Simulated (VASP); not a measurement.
Computed with PBEsol GGA, VASP's PBE PAW potentials (set 64) (plane waves; VASP).

The input files of a VASP run:

File KPOINTS:
```
Automatic mesh
0
Gamma
15 15 4
0 0 0
```

**POSCAR**
```
GaSe
1
    3.7433270724     0.0000000168    -0.0000000000
   -1.8716630070     3.2418162844     0.0000000000
    0.0000000000    -0.0000000000    16.1580408241
Ga Se
4 4
Direct
  0.3333330000   0.6666670000   0.1748285232
  0.6666670000   0.3333330000   0.6748285232
  0.6666670000   0.3333330000   0.8251714768
  0.3333330000   0.6666670000   0.3251714768
  0.3333330000   0.6666670000   0.6021107317
  0.6666670000   0.3333330000   0.1021107317
  0.6666670000   0.3333330000   0.3978892683
  0.3333330000   0.6666670000   0.8978892683
```

### INCAR
```
# general
SYSTEM  = GaSe
PREC    = Accurate
ENCUT   = 400
LREAL   = .FALSE.
LASPH   = .TRUE.
NBANDS  = 135

# electronic loop
EDIFF   = 1E-7
NELM    = 100
ALGO    = Normal
LMAXMIX = 4

# smearing
ISMEAR  = 0
SIGMA   = 0.01

# functional
GGA     = PS

# output
LWAVE   = .FALSE.
LCHARG  = .FALSE.
NEDOS   = 1001

# other
LOPTICS = .TRUE.
CSHIFT  = 0.1
```

POTCAR, in this order: Ga_d Se (PBE.64 set). Program: vasp_std.

Output

File OSZICAR:
```
       N       E                     dE             d eps       ncg     rms          rms(c)
DAV:   1     0.662771048985E+03    0.66277E+03   -0.18382E+04 28455   0.674E+02
DAV:   2     0.889535487540E+02   -0.57382E+03   -0.47715E+03 21870   0.244E+02
DAV:   3    -0.278696226655E+02   -0.11682E+03   -0.11241E+03 27324   0.756E+01
DAV:   4    -0.337585493807E+02   -0.58889E+01   -0.58538E+01 25188   0.177E+01
DAV:   5    -0.338513454550E+02   -0.92796E-01   -0.92766E-01 30356   0.226E+00    0.748E+00
DAV:   6    -0.333598587523E+02    0.49149E+00   -0.14751E-01 36572   0.492E+00    0.458E+00
DAV:   7    -0.332433499310E+02    0.11651E+00   -0.18888E-01 27132   0.138E+00    0.609E-01
DAV:   8    -0.332445150199E+02   -0.11651E-02   -0.39088E-02 26718   0.671E-01    0.393E-01
DAV:   9    -0.332452264296E+02   -0.71141E-03   -0.37024E-03 25716   0.154E-01    0.157E-01
DAV:  10    -0.332451722291E+02    0.54201E-04   -0.34950E-04 26664   0.599E-02    0.530E-02
DAV:  11    -0.332452645077E+02   -0.92279E-04   -0.78838E-05 24908   0.212E-02    0.248E-02
DAV:  12    -0.332452692885E+02   -0.47808E-05   -0.85936E-06 27008   0.104E-02    0.132E-02
DAV:  13    -0.332452708680E+02   -0.15795E-05   -0.23699E-06 25772   0.314E-03    0.159E-03
DAV:  14    -0.332452710960E+02   -0.22793E-06   -0.17900E-07 24912   0.103E-03    0.666E-04
DAV:  15    -0.332452711477E+02   -0.51718E-07   -0.62973E-08 22813   0.656E-04
   1 F= -.33245271E+02 E0= -.33245271E+02  d E =-.840796E-27
 imaginary and real dielectric function
```

File OUTCAR:
```
------------------------ aborting loop because EDIFF is reached ----------------------------------------
  FORCE on cell =-STRESS in cart. coord.  units (eV):
  Direction    XX          YY          ZZ          XY          YZ          ZX
  --------------------------------------------------------------------------------------
  Total        0.0183368      0.0183368      0.0610311      0.0000000      0.0000000      0.0000000
  in kB        0.1498300      0.1498300      0.4986857      0.0000000      0.0000000      0.0000000
  external PRESSURE =       0.2661152 kB  Pullay stress =       0.0000000 kB
  volume of cell :      196.08
      direct lattice vectors                 reciprocal lattice vectors
     3.743327072  0.000000017  0.000000000     0.267142031  0.154234483  0.000000000
    -1.871663007  3.241816284  0.000000000    -0.000000001  0.308469052  0.000000000
     0.000000000  0.000000000 16.158040824     0.000000000  0.000000000  0.061888691
  FREE ENERGIE OF THE ION-ELECTRON SYSTEM (eV)
  ---------------------------------------------------
  free  energy   TOTEN  =       -33.2452711477 eV

  energy  without entropy=      -33.2452711477  energy(sigma->0) =      -33.24527115

 plasma frequency squared (from intraband transitions) (eV^2)
  --------------------------------------------------------------------------------------
       0.000       0.000       0.000
       0.000       0.000       0.000
       0.000       0.000       0.000

 plasma frequency squared (from interband transitions, int dw w eps(2)(w)) (eV^2)
  --------------------------------------------------------------------------------------
     285.364       0.000       0.000      -0.000       0.000      -0.000
       0.000       0.000     285.364       0.000       0.000       0.000
       0.000       0.000       0.000      -0.000     284.590       0.000
```
(Selected blocks of OUTCAR.)

Without a dispersion term in the relaxation, distances and binding between the weakly bound layers, chains or molecules are unreliable, and so is what depends on them.

The structure was generated: GaSe was put into the beta-GaS type (P6_3/mmc), a phase also known from measurement. It was relaxed first, which changed the volume by +9 %.
